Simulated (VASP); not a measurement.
# LiBiSe2 (C2/c) in VASP: single point with PBE

Aim: the single point of LiBiSe2 with PBE.

Everything below comes from runs of VASP 6.6.1. Logs are shortened: lines on timing, memory, paths and dates and some standing lists are left out, and cuts for length are marked.

### 1 The cell of the first run

Symmetry: C2/c, No. 15, monoclinic system. Conventional cell: a = 8.274 Å, b = 8.307 Å, c = 7.139 Å, α = 90.00°, β = 125.33°, γ = 90.00°. Within 3.8 Å of Li (site symmetry 2) lie 6 Se at 2.85 to 3.01 Å. Within 3.8 Å of Bi (site symmetry 2) lie 6 Se at 2.86 to 3.01 Å. Within 3.8 Å of Se (site symmetry 1) lie 3 Li at 2.85 to 3.01 Å and 3 Bi at 2.86 to 3.01 Å.

### 2 Single point, PBE

The input, INCAR:

```
SYSTEM = LiBiSe2
PREC = Accurate ; ENCUT = 520
EDIFF = 1E-6 ; ISMEAR = 0
SIGMA = 0.01 ; LREAL = .False.
LASPH = .True. ; NELM = 60
ALGO = Normal ; ISIF = 2
LWAVE = .False. ; LCHARG = .False.
GGA = PE ; NBANDS = 40
```

The input, KPOINTS:

```
Automatic mesh
0
Gamma
  6 6 4
  0 0 0
```

The input, POSCAR:

```
LiBiSe2
1.0
    5.8623253580      0.0000000000      0.0000000000
   -0.0232905400      5.8622790920      0.0000000000
   -2.9255706850     -2.9372169190      5.8247578520
Li Bi Se
2 2 4
Direct
    0.3826807192      0.6173192808      0.2500000000
    0.6173192808      0.3826807192      0.7500000000
    0.1126652296      0.8873347704      0.7500000000
    0.8873347704      0.1126652296      0.2500000000
    0.1325124532      0.3766776874      0.7538695220
    0.6233223126      0.8674875468      0.7461304780
    0.3766776874      0.1325124532      0.2538695220
    0.8674875468      0.6233223126      0.2461304780
```

Potentials or basis: VASP PAW PBE potentials, release 64 (Li_sv, Bi_d, Se).

Started as:

```sh
$ cat potpaw_PBE.64/Li_sv/POTCAR potpaw_PBE.64/Bi_d/POTCAR potpaw_PBE.64/Se/POTCAR > POTCAR
$ mpirun -np 1 vasp_std > vasp.out
```

OUTCAR:

```text
SYSTEM = LiBiSe2
   PREC = Accurate
   ENCUT = 520
   EDIFF = 1E-6
   ISMEAR = 0
   LREAL = .False.
   LASPH = .True.
   NELM = 60
   ISIF = 2
   GGA = PE

 ion  position               nearest neighbor table
   1  0.383  0.617  0.250-
   2  0.617  0.383  0.750-
   3  0.113  0.887  0.750-   5 2.86   6 2.86   7 2.94   8 2.94   5 3.01   6 3.01
   4  0.887  0.113  0.250-   8 2.86   7 2.86   6 2.94   5 2.94   8 3.01   7 3.01
   5  0.133  0.377  0.754-   3 2.86   4 2.94   3 3.01
   6  0.623  0.867  0.746-   3 2.86   4 2.94   3 3.01
   7  0.377  0.133  0.254-   4 2.86   3 2.94   4 3.01
   8  0.867  0.623  0.246-   4 2.86   3 2.94   4 3.01

  Warning from LATTYP: Got some problem with cell dimensions!
  Tried to take original basis but could not verify dimensions!
  LATTYP: Found a base centered monoclinic cell.
 ALAT       =     8.2740947395
 B/A-ratio  =     1.0039808418
 C/A-ratio  =     0.8628705151
 COS(beta)  =    -0.5782597737

  Lattice vectors:

 A1 = (  -5.8623253580,   0.0000000000,   0.0000000000)
 A2 = (   0.0232905400,  -5.8622790920,   0.0000000000)
 A3 = (   2.9134641330,   2.9250621730,   5.8247578520)

Analysis of symmetry for initial positions (statically):
=====================================================================
 Subroutine PRICEL returns:
 Original cell was already a primitive cell.

 Routine SETGRP: Setting up the symmetry group for a
 base centered monoclinic supercell.

 Subroutine GETGRP returns: Found  4 space group operations
 (whereof  2 operations were pure point group operations)
 out of a pool of  4 trial point group operations.

The static configuration has the point symmetry S_2 .
 The point group associated with its full space group is C_2h.

Analysis of symmetry for dynamics (positions and initial velocities):
=====================================================================
 Subroutine PRICEL returns:
 Original cell was already a primitive cell.

 Routine SETGRP: Setting up the symmetry group for a
 base centered monoclinic supercell.

 Subroutine GETGRP returns: Found  4 space group operations
 (whereof  2 operations were pure point group operations)
 out of a pool of  4 trial point group operations.

The dynamic configuration has the point symmetry S_2 .
 The point group associated with its full space group is C_2h.

 Subroutine INISYM returns: Found  4 space group operations
 (whereof  2 operations are pure point group operations),
 and found     1 'primitive' translations

----------------------------------------------------------------------------------------

                                     Primitive cell

  volume of cell :     200.1770

  direct lattice vectors                    reciprocal lattice vectors
     5.862325358  0.000000000  0.000000000     0.170580775  0.000677709  0.086018458
    -0.023290540  5.862279092  0.000000000     0.000000000  0.170582121  0.086018458
    -2.925570685 -2.937216919  5.824757852     0.000000000  0.000000000  0.171680957

  length of vectors
     5.862325358  5.862325358  7.149406346     0.191043019  0.191043019  0.171680957

  position of ions in fractional coordinates (direct lattice)
     0.382680719  0.617319281  0.250000000
     0.617319281  0.382680719  0.750000000
     0.112665230  0.887334770  0.750000000
     0.887334770  0.112665230  0.250000000
     0.132512453  0.376677687  0.753869522
     0.623322313  0.867487547  0.746130478
     0.376677687  0.132512453  0.253869522
     0.867487547  0.623322313  0.246130478

  ion indices of the primitive-cell ions
   primitive index   ion index
                 1           1
                 2           2
                 3           3
                 4           4
                 5           5
                 6           6
                 7           7
                 8           8

----------------------------------------------------------------------------------------

 KPOINTS: Automatic mesh

Automatic generation of k-mesh.
 Grid dimensions read from file:
 generate k-points for:    6    6    4

 Generating k-lattice:

  Cartesian coordinates                     Fractional coordinates (reciprocal lattice)
     0.028430129  0.000112951  0.014336410     0.166666667  0.000000000 -0.000000000
     0.000000000  0.028430353  0.014336410     0.000000000  0.166666667 -0.000000000
     0.000000000  0.000000000  0.042920239     0.000000000  0.000000000  0.250000000

  Length of vectors
     0.031840503  0.031840503  0.042920239

  Shift w.r.t. Gamma in fractional coordinates (k-lattice)
     0.000000000  0.000000000  0.000000000

 Subroutine IBZKPT returns following result:
 ===========================================

 Found     47 irreducible k-points:

 Following reciprocal coordinates:
            Coordinates               Weight
  0.000000  0.000000  0.000000      1.000000
  0.166667 -0.000000  0.000000      4.000000
  0.333333 -0.000000  0.000000      4.000000
  0.500000  0.000000  0.000000      2.000000
  0.166667  0.166667  0.000000      2.000000
  0.333333  0.166667  0.000000      4.000000
[... 16 lines left out ...]
 -0.333333  0.166667  0.250000      4.000000
 -0.166667  0.166667  0.250000      4.000000
 [... further k-points ...]
   k-points           NKPTS =     47   k-points in BZ     NKDIM =     47   number of bands    NBANDS=     40
   number of dos      NEDOS =    301   number of ions     NIONS =      8
   total plane-waves  NPLWV = 124416
   dimension x,y,z NGX =    48 NGY =   48 NGZ =   54
   dimension x,y,z NGXF=    96 NGYF=   96 NGZF=  108
   ions per type =               2   2   4
   NGX,Y,Z   is equivalent  to a cutoff of  13.61, 13.61, 12.56 a.u.
   NGXF,Y,Z  is equivalent  to a cutoff of  27.22, 27.22, 25.11 a.u.
 SYSTEM =  LiBiSe2
   PREC   = accura    normal or accurate (medium, high low for compatibility)
   ISTART =      0    job   : 0-new  1-cont  2-samecut
   ICHARG =      2    charge: 1-file 2-atom 10-const
   ISPIN  =      1    spin polarized calculation?
   LNONCOLLINEAR =      F non collinear calculations
   LSORBIT =      F    spin-orbit coupling
   LASPH  =      T    aspherical Exc in radial PAW
   ENCUT  =  520.0 eV  38.22 Ry    6.18 a.u.  10.90 10.90 13.29*2*pi/ulx,y,z
   NELM   =     60;   NELMIN=  2; NELMDL= -5     # of ELM steps
   EDIFF  = 0.1E-05   stopping-criterion for ELM
   LREAL  =      F    real-space projection
   EDIFFG = 0.1E-04   stopping-criterion for IOM
   NSW    =      0    number of steps for IOM
   IBRION =     -1    ionic relax: 0-MD 1-quasi-New 2-CG
   NFREE  =      0    steps in history (QN), initial steepest desc. (CG)
   ISIF   =      2    stress and relaxation
   ISYM   =      2    0-nonsym 1-usesym 2-fastsym
   POTIM  = 0.5000    time-step for ionic-motion
   TEBEG  =    0.0;   TEEND  =   0.0 temperature during run
   PSTRESS=    0.0 pullay stress
   NELECT =      60.0000    total number of electrons
   NUPDOWN=      -1.0000    fix difference up-down
   EMIN   =  10.00;   EMAX   =-10.00  energy-range for DOS
   EFERMI =   0.00;   METHOD = LEGACY
   ISMEAR =     0;   SIGMA  =   0.01  broadening in eV -4-tet -1-fermi 0-gaus
   EFERMI_NEDOS =   21; number of points for ismear=-14 and -15
   IALGO  =     38    algorithm
   IMIX   =      4    mixing-type and parameters
     AMIX     =   0.40;   BMIX     =  1.00
     AMIX_MAG =   1.60;   BMIX_MAG =  1.00
  volume/ion in A,a.u.               =      25.02       168.86
  Fermi-wavevector in a.u.,A,eV,Ry     =   1.095605  2.070392 16.331744  1.200349
  Thomas-Fermi vector in A             =   2.231931
   LORBIT       =      0    0 simple, 1 ext, 2 COOP (PROOUT), +10 PAW based schemes
   GGA     = PE    functional components
   LHFCALC =     F    Hartree Fock is set to
   AEXX    =    0.0000 exact exchange contribution
   IVDW    =     0    specifies the selected vdW correction
   LEPSILON=     F    determine dielectric tensor
   LRPA    =     F    only Hartree local field effects (RPA)
 non-spin polarized calculation
 Gauss-broadening in eV      SIGMA  =   0.01
  energy-cutoff  :      520.00
  volume of cell :      200.18
 maximum number of plane-waves:      5413
 NGX is ok and might be reduce to    48
   NGX = 21   NGY = 21   NGZ = 27

 number of electron      60.0000005 magnetization

 Free energy of the ion-electron system (eV)
  ---------------------------------------------------
  ext. energy  EPLUGINS =         0.00000000
  ---------------------------------------------------
  free energy    TOTEN  =       -31.16132508 eV

  energy without entropy =      -31.16132508  energy(sigma->0) =      -31.16132508

 E-fermi :   3.5143     XC(G=0):  -9.1045

 val. band max:        3.4604348152   @ k =  -0.3333   0.3333  -0.0000
 cond. band min:       4.2615059797   @ k =   0.5000   0.5000   0.0000
 fundamental gap:      0.8010711645
 Fermi energy:         3.5143416190

 k-point     1 :       0.0000    0.0000    0.0000
  band No.  band energies     occupation
      1     -42.1664      2.00000
      2     -42.1661      2.00000
      3     -19.3393      2.00000
      4     -19.3321      2.00000
      5     -19.3159      2.00000
      6     -19.3106      2.00000
[... 32 lines left out ...]
     39       9.2276      0.00000
     40      10.4865      0.00000

 k-point     2 :       0.1667   -0.0000    0.0000
  band No.  band energies     occupation
      1     -42.1664      2.00000
      2     -42.1661      2.00000
      3     -19.3388      2.00000
      4     -19.3322      2.00000
      5     -19.3147      2.00000
      6     -19.3104      2.00000
[... 32 lines left out ...]
     39       9.1761      0.00000
     40      10.1875      0.00000

 k-point     3 :       0.3333   -0.0000    0.0000
  band No.  band energies     occupation
      1     -42.1663      2.00000
      2     -42.1661      2.00000
      3     -19.3375      2.00000
      4     -19.3328      2.00000
      5     -19.3118      2.00000
      6     -19.3098      2.00000
[... 853 lines left out ...]
  band No.  band energies     occupation
      1     -42.1663      2.00000
      2     -42.1662      2.00000
      3     -19.3374      2.00000
      4     -19.3337      2.00000
      5     -19.3108      2.00000
      6     -19.3092      2.00000
[... 32 lines left out ...]
     39       9.7781      0.00000
     40       9.9342      0.00000

 k-point    24 :      -0.1667    0.1667    0.2500
  band No.  band energies     occupation
      1     -42.1663      2.00000
      2     -42.1661      2.00000
      3     -19.3394      2.00000
      4     -19.3346      2.00000
      5     -19.3105      2.00000
      6     -19.3094      2.00000
[... 32 lines left out ...]
     39       9.4280      0.00000
     40       9.4414      0.00000

 [... further k-points ...]
[... 5 lines left out ...]
  --------------------------------------------------------------------------------------
  -------------------------------------------------------------------------------------
  Total       -0.5547878     -0.5547692      0.7054750      0.0023480     -0.0346785     -0.0345410
  in kB       -4.4404117     -4.4402624      5.6464821      0.0187930     -0.2775599     -0.2764591
  external PRESSURE =      -1.0780640 kB  Pullay stress =       0.0000000 kB

 VOLUME and BASIS-vectors are now :
 -----------------------------------------------------------------------------
  energy-cutoff  :      520.00
  volume of cell :      200.18
      direct lattice vectors                 reciprocal lattice vectors
     5.862325358  0.000000000  0.000000000     0.170580775  0.000677709  0.086018458
    -0.023290540  5.862279092  0.000000000     0.000000000  0.170582121  0.086018458
    -2.925570685 -2.937216919  5.824757852     0.000000000  0.000000000  0.171680957

 POSITION                                       TOTAL-FORCE (eV/Angst)
 -----------------------------------------------------------------------------------
      1.49763      2.88459      1.45619        -0.003468      0.003454      0.000000
      1.41584      0.04047      4.36857         0.003468     -0.003454      0.000000
     -1.55436      2.99889      4.36857         0.030371     -0.030250      0.000000
      4.46783     -0.07383      1.45619        -0.030371      0.030250     -0.000000
     -1.43744     -0.00609      4.39111        -0.014057      0.005490      0.055716
      1.45106      2.89391      4.34603        -0.005546      0.014035     -0.055716
      1.46241      0.03116      1.47873         0.005546     -0.014035      0.055716
      4.35090      2.93115      1.43365         0.014057     -0.005490     -0.055716
 -----------------------------------------------------------------------------------
    total drift:                               -0.000000      0.000000     -0.000000

  FREE ENERGIE OF THE ION-ELECTRON SYSTEM (eV)
  ---------------------------------------------------
  free  energy   TOTEN  =       -31.1613250761 eV

  energy  without entropy=      -31.1613250761  energy(sigma->0) =      -31.16132508
```

Wall time 8.8 min (1 thread of Intel Xeon 8259CL, shared host); peak memory 0.55 GiB.

What came out:

| Quantity | Value |
| --- | --- |
| Free energy | -31.1613 eV |
| Largest force | 0.058 eV/Å |
| Band gap on the k mesh | 0.80 eV (least direct gap 0.91 eV) |

Forces on the atoms (eV/Å):
```
Li  -0.003  0.003  0.000
Li   0.003 -0.003  0.000
Bi   0.030 -0.030  0.000
Bi  -0.030  0.030  0.000
Se  -0.014  0.005  0.056
Se  -0.006  0.014 -0.056
Se   0.006 -0.014  0.056
Se   0.014 -0.005 -0.056
```

Caveat: the cutoff is under 1.25 times the usual one of these potentials, so pressure, stress and relaxed cells hold a basis-set (Pulay) error; spin-orbit coupling is left out, which moves the levels of the heavy elements. A k mesh can miss the band edges.
